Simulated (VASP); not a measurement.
Energy against volume of AlB$_{2}$ (AlB2 type). Calculation: revTPSS meta-GGA, VASP's PBE PAW potentials (set 64) (plane waves; VASP). Settings: 520 eV cut-off, 12×12×9 Γ-centred mesh, first-order Methfessel-Paxton smearing of 0.10 eV, potentials Al B.

Shape and ions are relaxed at each volume.

```json
[
 {"V (Å³/atom)": "7.957", "E (eV/atom)": "-7.05356"},
 {"V (Å³/atom)": "8.211", "E (eV/atom)": "-7.06817"},
 {"V (Å³/atom)": "8.465", "E (eV/atom)": "-7.07262"},
 {"V (Å³/atom)": "8.719", "E (eV/atom)": "-7.06831"}
]
```

### Question
Fit these four points and predict the energy of the run at 8.973 Å³/atom.

### Answer
A cubic in V^(−2/3), the third-order Birch-Murnaghan form, passes through the four points with V0 = 8.46 Å³/atom and B0 = 184 GPa, and gives -7.0564 eV/atom there. The run gave -7.0571 eV/atom, -0.7 meV/atom from the fit; all five points give B0 = 180 GPa.

The compound is AlB2 in the AlB2 type structure. It was relaxed first.
